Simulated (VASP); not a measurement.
Level of theory: PBE GGA, VASP's PBE PAW potentials (set 64) (plane waves; VASP).

Input for VASP

POSCAR:
```
Li54H
1.0
 10.3114299576   0.0000000000   0.0000000000
  0.0000000000  10.3114299576   0.0000000000
  0.0000000000   0.0000000000  10.3114299576
Li H
54 1
Cartesian
  0.0030006261   0.0123015359  -0.0123530931
  3.4377791907   0.0232213403   0.0234172574
  6.8521617469  -0.0173025795  -0.0265003750
 -0.0034955748   3.4093608898  -0.0025469232
  0.0088162726  -0.0130852046   3.4475544263
  1.7239370403   1.6904455158   1.7220500486
  3.4229204201   3.4321285271  -0.0127964846
  3.4485546350  -0.0035161976   3.4168676108
  5.1583547049   1.7351352533   1.7071294095
  6.8578536562   3.4305199440   0.0257888863
  6.9024093450   0.0101876928   3.4609489738
  8.6132921150   1.7113570958   1.6944772849
  0.0090637469   6.8777031589  -0.0081769640
 -0.0162508136   3.4316232670   3.4353044475
  1.7049330749   5.1434134429   1.7160694193
  3.4584432963   6.8793839219  -0.0127964846
 -0.0131161389  -0.0026809718   6.8568740703
  1.7009219287   1.7194000111   5.1313284470
  3.4361706076   3.4290041638   3.4494207951
  5.1702953408   5.1670059946   1.7297526868
  6.8668142888   6.8842199826  -0.0094658927
  3.4414397483  -0.0102908071   6.8710419751
  5.1298023553   1.7033657376   5.1835867740
  6.8583692277   3.4484618322   3.4460386461
  8.6060947369   5.1542404443   1.7242876289
  6.8486971064  -0.0252630034   6.8565028589
  8.5722835581   1.6949412993   5.1338135016
  0.0031449861   6.8558429273   3.4638567971
  1.7292989839   8.5952780469   1.7308147641
 -0.0139513647   3.4623616397   6.8943251840
  1.7319490214   5.1545497872   5.1759253815
  3.4516068183   6.8837559682   3.4616089053
  5.1636135341   8.5849356826   1.7216994600
  1.7006332086   1.7003754229   8.6061978512
  3.4539784472   3.4650426115   6.8950263612
  5.1582928363   5.1314728070   5.1550550473
  6.8995737018   6.8912833121   3.4362634105
  8.5902151348   8.5761915900   1.6994989513
  5.1305241554   1.7417551913   8.6011452505
  6.8532135127   3.4320666585   6.8476453405
  8.5756863300   5.1693466892   5.1646446771
  8.5916174893   1.7052630407   8.6018567392
  0.0269747008   6.8704748465   6.8488827121
  1.6924356218   8.5682105433   5.1828752853
  1.7209776599   5.1756572843   8.5733559468
  3.4229822887   6.8856326485   6.8976660873
  5.1463006432   8.5671381545   5.1772349331
  5.1433618857   5.1699653750   8.5726547696
  6.8858079428   6.8944592325   6.8877052459
  8.5845335369   8.6062494084   5.1344115645
  8.5818525651   5.1509614096   8.6151481724
  1.6981069083   8.6153234667   8.6105286518
  5.1835867740   8.5850387969   8.5754182328
  8.5775320759   8.6122300377   8.6203451331
  3.4488949122   5.1546838358   4.2838423302
```

**KPOINTS**
```
Automatic mesh
0
Monkhorst-Pack
2 2 2
0 0 0
```

INCAR:
```
ALGO = Fast
EDIFF = 1E-5
EDIFFG = -0.03
ENCUT = 400
GGA = PE
IBRION = 2
ISIF = 2
ISMEAR = 1
ISYM = 0
LASPH = .TRUE.
LCHARG = .FALSE.
LREAL = Auto
LWAVE = .FALSE.
NELM = 100
NELMIN = 4
NSW = 60
PREC = Normal
SIGMA = 0.1
SYSTEM = Li54H
```

POTCAR, in this order: Li H (PBE.64 set). Program: vasp_std.

Output of the run:

### OSZICAR
```
       N       E                     dE             d eps       ncg     rms          rms(c)
DAV:   1    -0.422875698147E+02   -0.42288E+02   -0.11757E+04   440   0.544E+02
DAV:   2    -0.101742455619E+03   -0.59455E+02   -0.54776E+02   516   0.602E+01
DAV:   3    -0.106144797894E+03   -0.44023E+01   -0.41782E+01   544   0.139E+01
DAV:   4    -0.106263231501E+03   -0.11843E+00   -0.11740E+00   512   0.264E+00
DAV:   5    -0.106265680743E+03   -0.24492E-02   -0.24484E-02   522   0.398E-01    0.344E+00
RMM:   6    -0.105673575954E+03    0.59210E+00   -0.65255E-01   472   0.973E-01    0.163E+00
RMM:   7    -0.105544026352E+03    0.12955E+00   -0.45574E-01   476   0.956E-01    0.525E-01
RMM:   8    -0.105536900603E+03    0.71257E-02   -0.25894E-02   440   0.362E-01    0.333E-01
RMM:   9    -0.105535984655E+03    0.91595E-03   -0.72342E-03   448   0.202E-01    0.144E-01
RMM:  10    -0.105536079047E+03   -0.94392E-04   -0.20613E-03   440   0.115E-01    0.319E-02
RMM:  11    -0.105536116645E+03   -0.37599E-04   -0.43600E-04   471   0.562E-02    0.151E-02
RMM:  12    -0.105536109288E+03    0.73572E-05   -0.10318E-04   444   0.285E-02    0.487E-03
RMM:  13    -0.105536110854E+03   -0.15660E-05   -0.26525E-05   349   0.151E-02
   1 F= -.10553611E+03 E0= -.10553190E+03  d E =-.105536E+03
       N       E                     dE             d eps       ncg     rms          rms(c)
DAV:   1    -0.105563389882E+03   -0.27281E-01   -0.45564E-02   496   0.494E-01    0.735E-02
RMM:   2    -0.105563130085E+03    0.25980E-03   -0.34632E-03   440   0.144E-01    0.426E-02
RMM:   3    -0.105563034698E+03    0.95387E-04   -0.65371E-04   444   0.662E-02    0.152E-02
RMM:   4    -0.105563029488E+03    0.52104E-05   -0.16937E-04   440   0.317E-02    0.377E-03
RMM:   5    -0.105563032491E+03   -0.30034E-05   -0.36513E-05   351   0.176E-02
   2 F= -.10556303E+03 E0= -.10555868E+03  d E =-.269216E-01
       N       E                     dE             d eps       ncg     rms          rms(c)
DAV:   1    -0.105626854800E+03   -0.63825E-01   -0.42268E-01   440   0.149E+00    0.228E-01
RMM:   2    -0.105624283759E+03    0.25710E-02   -0.31644E-02   440   0.435E-01    0.133E-01
RMM:   3    -0.105623333303E+03    0.95046E-03   -0.62350E-03   444   0.201E-01    0.458E-02
RMM:   4    -0.105623281125E+03    0.52178E-04   -0.15070E-03   440   0.949E-02    0.115E-02
RMM:   5    -0.105623308330E+03   -0.27205E-04   -0.33429E-04   459   0.526E-02    0.804E-03
RMM:   6    -0.105623314046E+03   -0.57159E-05   -0.64717E-05   425   0.230E-02
   3 F= -.10562331E+03 E0= -.10561880E+03  d E =-.872032E-01
       N       E                     dE             d eps       ncg     rms          rms(c)
DAV:   1    -0.105654163797E+03   -0.30855E-01   -0.18106E+00   440   0.301E+00    0.492E-01
RMM:   2    -0.105641743149E+03    0.12421E-01   -0.12785E-01   440   0.877E-01    0.290E-01
RMM:   3    -0.105637106333E+03    0.46368E-02   -0.27720E-02   444   0.408E-01    0.930E-02
RMM:   4    -0.105636865774E+03    0.24056E-03   -0.57249E-03   440   0.186E-01    0.243E-02
RMM:   5    -0.105636970520E+03   -0.10475E-03   -0.13397E-03   456   0.104E-01    0.159E-02
RMM:   6    -0.105636994062E+03   -0.23542E-04   -0.27106E-04   457   0.465E-02    0.764E-03
RMM:   7    -0.105637000532E+03   -0.64700E-05   -0.59782E-05   416   0.207E-02
   4 F= -.10563700E+03 E0= -.10563327E+03  d E =-.100890E+00
       N       E                     dE             d eps       ncg     rms          rms(c)
DAV:   1    -0.105654186502E+03   -0.17192E-01   -0.35791E-01   440   0.133E+00    0.236E-01
RMM:   2    -0.105651209728E+03    0.29768E-02   -0.22920E-02   440   0.372E-01    0.130E-01
RMM:   3    -0.105650286853E+03    0.92287E-03   -0.53488E-03   444   0.174E-01    0.361E-02
RMM:   4    -0.105650256748E+03    0.30105E-04   -0.10489E-03   440   0.809E-02    0.111E-02
RMM:   5    -0.105650276992E+03   -0.20244E-04   -0.26073E-04   459   0.456E-02    0.778E-03
RMM:   6    -0.105650280544E+03   -0.35519E-05   -0.50413E-05   409   0.200E-02
   5 F= -.10565028E+03 E0= -.10564605E+03  d E =-.114170E+00
       N       E                     dE             d eps       ncg     rms          rms(c)
DAV:   1    -0.105650398610E+03   -0.12162E-03   -0.20256E-03   440   0.101E-01    0.172E-02
RMM:   2    -0.105650382244E+03    0.16366E-04   -0.12933E-04   437   0.276E-02    0.970E-03
RMM:   3    -0.105650376922E+03    0.53221E-05   -0.28901E-05   272   0.125E-02    0.277E-03
RMM:   4    -0.105650376709E+03    0.21237E-06   -0.55035E-06   236   0.560E-03
   6 F= -.10565038E+03 E0= -.10564618E+03  d E =-.114266E+00
       N       E                     dE             d eps       ncg     rms          rms(c)
DAV:   1    -0.105655450948E+03   -0.50740E-02   -0.17099E-02   440   0.318E-01    0.363E-02
RMM:   2    -0.105655340275E+03    0.11067E-03   -0.61080E-04   440   0.621E-02    0.141E-02
RMM:   3    -0.105655330278E+03    0.99969E-05   -0.12489E-04   440   0.341E-02    0.627E-03
RMM:   4    -0.105655329029E+03    0.12499E-05   -0.32842E-05   413   0.161E-02
   7 F= -.10565533E+03 E0= -.10565104E+03  d E =-.495232E-02
       N       E                     dE             d eps       ncg     rms          rms(c)
DAV:   1    -0.105665961954E+03   -0.10632E-01   -0.15394E-01   440   0.955E-01    0.109E-01
RMM:   2    -0.105664984499E+03    0.97746E-03   -0.55181E-03   440   0.187E-01    0.423E-02
RMM:   3    -0.105664896836E+03    0.87663E-04   -0.11297E-03   440   0.103E-01    0.189E-02
RMM:   4    -0.105664885953E+03    0.10882E-04   -0.29765E-04   440   0.486E-02    0.695E-03
RMM:   5    -0.105664892398E+03   -0.64449E-05   -0.92241E-05   441   0.312E-02
   8 F= -.10566489E+03 E0= -.10566041E+03  d E =-.145157E-01
```

File OUTCAR:
```
------------------------ aborting loop because EDIFF is reached ----------------------------------------
  FORCE on cell =-STRESS in cart. coord.  units (eV):
  Direction    XX          YY          ZZ          XY          YZ          ZX
  --------------------------------------------------------------------------------------
  Total        0.8053305      0.8583368      0.3306360      0.0035842      0.0162641      0.0249082
  in kB        1.1768687      1.2543294      0.4831746      0.0052378      0.0237675      0.0363996
  external PRESSURE =       0.9714576 kB  Pullay stress =       0.0000000 kB
  volume of cell :     1096.37
      direct lattice vectors                 reciprocal lattice vectors
    10.311429958  0.000000000  0.000000000     0.096979760  0.000000000  0.000000000
     0.000000000 10.311429958  0.000000000     0.000000000  0.096979760  0.000000000
     0.000000000  0.000000000 10.311429958     0.000000000  0.000000000  0.096979760
 POSITION                                       TOTAL-FORCE (eV/Angst)
 -----------------------------------------------------------------------------------
     10.29040     10.31116     10.30913         0.011411      0.003553      0.012893
      3.44484      0.00212     10.30174        -0.006531     -0.000220     -0.000360
      6.88507     10.31061     10.30538        -0.006758     -0.002119      0.017623
      0.00720      3.42545     10.30807        -0.003133     -0.009315     -0.001871
     10.30449     10.30000      3.43150        -0.006562      0.006946     -0.009748
      1.74135      1.72602      1.74768         0.012653      0.005667      0.010400
      3.42993      3.44027      0.00763         0.004815     -0.002753     -0.000556
      3.44503     10.29874      3.44098        -0.007589      0.003361      0.008243
      5.13575      1.73842      1.74337        -0.017178      0.004032      0.014007
      6.86023      3.43506      0.00853        -0.000858     -0.011901     -0.007623
      6.87948      0.00264      3.43236         0.008749     -0.003374     -0.008528
      8.59123      1.70111      1.69189        -0.001204      0.012331     -0.004098
      0.00956      6.87527     10.31048        -0.004936      0.007862     -0.004658
     10.28048      3.41780      3.43657        -0.001877      0.000525      0.000306
      1.69621      5.15354      1.69377        -0.017001      0.000361     -0.013987
      3.44257      6.88716      0.00726        -0.002849     -0.005103      0.000456
     10.29025      0.00262      6.88816         0.010927     -0.000361      0.012316
      1.69773      1.69689      5.16091        -0.000020     -0.011717     -0.003242
      3.43894      3.53282      3.49113        -0.000460      0.007064     -0.004945
      5.17203      5.16690      1.70062         0.015896     -0.003829     -0.016020
      6.86537      6.87998     10.30989         0.000449      0.009718     -0.003228
      3.42699     10.30444      6.87959         0.007244      0.004553      0.008327
      5.15606      1.68932      5.16704         0.008930     -0.000611     -0.005413
      6.89601      3.41851      3.43679         0.005415      0.003593      0.003672
      8.59391      5.15531      1.71813        -0.003743     -0.001183     -0.012230
      6.86757     10.30535      6.88839        -0.000031      0.001368      0.008580
      8.58808      1.70800      5.15541        -0.000613     -0.007732      0.011909
     10.29022      6.88205      3.44438        -0.007800      0.006747     -0.003966
      1.74382      8.56962      1.74291         0.009705     -0.004853      0.014725
      0.00409      3.46519      6.85650         0.011059      0.006869     -0.014294
      1.83219      5.15042      5.10225         0.002058      0.003140      0.005093
      3.43532      6.77140      3.50003        -0.001343     -0.000252     -0.013780
      5.14302      8.57755      1.74583        -0.016291     -0.010560      0.011247
      1.70786      1.71725      8.58338        -0.008703      0.005239      0.011930
      3.42972      3.41794      6.91084         0.005227     -0.014377      0.008631
      5.05212      5.15939      5.10458         0.000038     -0.004028      0.011951
      6.90525      6.89414      3.43734         0.004184     -0.003049     -0.001355
      8.59957      8.59682      1.68734        -0.005281     -0.005568     -0.001470
      5.14947      1.72686      8.59097         0.015288     -0.004419      0.004785
      6.85507      3.45099      6.84941        -0.004910      0.012138     -0.009613
      8.58242      5.15989      5.16707         0.006414     -0.005638     -0.015519
      8.57600      1.68612      8.59409         0.007088      0.016100     -0.008664
      0.00915      6.85702      6.85585         0.010481     -0.010022     -0.013438
      1.70310      8.61322      5.16779        -0.004367      0.005420     -0.003185
      1.71080      5.16577      8.58108         0.000177     -0.005349     -0.000254
      3.43288      6.90404      6.91695         0.002756      0.014133      0.008970
      5.17052      8.60164      5.16343         0.001574      0.011368     -0.001789
      5.16679      5.15984      8.57406        -0.005567     -0.002827      0.002845
      6.87117      6.85650      6.85726        -0.012387     -0.010666     -0.013702
      8.59162      8.60393      5.15350        -0.003018      0.009249      0.013738
      8.58431      5.15163      8.62041         0.005552     -0.000875     -0.004726
      1.70687      8.60418      8.60037        -0.009926     -0.008471      0.002903
      5.15888      8.59013      8.58729         0.010631     -0.000412      0.010904
      8.59374      8.62121      8.59891        -0.004594     -0.012663     -0.013462
      3.44672      5.14915      4.28565        -0.013195      0.002911     -0.000731
 -----------------------------------------------------------------------------------
    total drift:                               -0.001008      0.004767      0.011362
  FREE ENERGIE OF THE ION-ELECTRON SYSTEM (eV)
  ---------------------------------------------------
  free  energy   TOTEN  =      -105.6648923981 eV

  energy  without entropy=     -105.6514416708  energy(sigma->0) =     -105.66040882

 reached required accuracy - stopping structural energy minimisation
```
(Selected blocks of OUTCAR.)

### CONTCAR
```
Li54H
   1.00000000000000
    10.3114299575999997    0.0000000000000000    0.0000000000000000
     0.0000000000000000   10.3114299575999997    0.0000000000000000
     0.0000000000000000    0.0000000000000000   10.3114299575999997
  Li              H
    54     1
Direct
     0.9979601691069472    0.9999735482438676    0.9997771797204179
     0.3340797258689615    0.0002052700073956    0.9990599810445778
     0.6677125929668873    0.9999208448492035    0.9994128696362559
     0.0006982724860714    0.3321996600575907    0.9996742894158485
     0.9993267453414338    0.9988911386879866    0.3327862273820731
     0.1688757309637383    0.1673889164355468    0.1694893555080323
     0.3326335553140041    0.3336368081471451    0.0007397831031349
     0.3340977357308858    0.9987695079112614    0.3337049541112341
     0.4980633593176531    0.1685913767645053    0.1690713931691298
     0.6653033333763744    0.3331314970422514    0.0008274307898043
     0.6671706668695153    0.0002559431271406    0.3328696875194911
     0.8331754212759832    0.1649735567320757    0.1640788295593974
     0.0009272865324268    0.6667624787382074    0.9999078115287784
     0.9969985678344616    0.3314574506329315    0.3332778628717387
     0.1644977273950649    0.4997890713789483    0.1642614942490020
     0.3338599161340952    0.6679151750700130    0.0007044146326394
     0.9979463282760563    0.0002544681145412    0.6680120378265259
     0.1646458004769215    0.1645643395322256    0.5005040670855215
     0.3335072355527555    0.3426119764053757    0.3385688482366100
     0.5015824059180924    0.5010848291717969    0.1649255451426938
     0.6658024106117276    0.6672192899818175    0.9998505596422499
     0.3323486803573605    0.9993217310230202    0.6671809713986486
     0.5000332329932543    0.1638299074973489    0.5010983782678193
     0.6687732774039581    0.3315258268587822    0.3332992180471218
     0.8334349780619309    0.4999608588496468    0.1666240977402077
     0.6660150628699585    0.9994099220207669    0.6680342201009738
     0.8328699832962609    0.1656410680452380    0.4999703875512083
     0.9979434414359910    0.6674195219638337    0.3340353716144663
     0.1691153078918454    0.8310793270581984    0.1690267203579897
     0.0003963055187679    0.3360531174009879    0.6649418870953356
     0.1776852636520347    0.4994861222615206    0.4948145007640094
     0.3331566175196177    0.6566891265715775    0.3394323832229436
     0.4987691136985538    0.8318489503329892    0.1693102788202857
     0.1656279130592526    0.1665383014505247    0.8324138590193257
     0.3326132607867573    0.3314709888790363    0.6702120075915801
     0.4899529038938559    0.5003568606521051    0.4950405107474865
     0.6696698597753892    0.6685921126299922    0.3333521071619437
     0.8339839353817521    0.8337172309267981    0.1636374163534652
     0.4993946740550069    0.1674701823614228    0.8331498962216000
     0.6648026425373421    0.3346766263639380    0.6642538571812361
     0.8323210956088173    0.5004049615112650    0.5011010949529595
     0.8316979858292247    0.1635198475044951    0.8334527077661517
     0.0008878296706979    0.6649917967006500    0.6648783196846342
     0.1651658705491066    0.8353083112521708    0.5011707271183972
     0.1659133048193299    0.5009753170135046    0.8321907204702231
     0.3329202346743246    0.6695522279744798    0.6708038723879162
     0.5014355356276606    0.8341848966685600    0.5007482834573267
     0.5010738934942555    0.5003999265468601    0.8315106662234029
     0.6663642101092231    0.6649420517951447    0.6650149719636137
     0.8332130606324046    0.8344071298209768    0.4997856699580762
     0.8325041041698750    0.4996038636969953    0.8360049632156523
     0.1655322271541418    0.8344315860092281    0.8340614845549035
     0.5003070875153951    0.8330685789315553    0.8327931907036296
     0.8334191893707572    0.8360824258238256    0.8339207067427533
     0.3342619292358510    0.4993631485707152    0.4156209293675565
```

Only the atoms were relaxed; the cell was held fixed, so some stress remains.

The cell is a supercell with a defect, built from Li (bcc): one H atom on a tetrahedral interstitial site, relaxed as an end point of a hop between interstitial sites. The run is not spin-polarised, so no state with unpaired spins was tried.
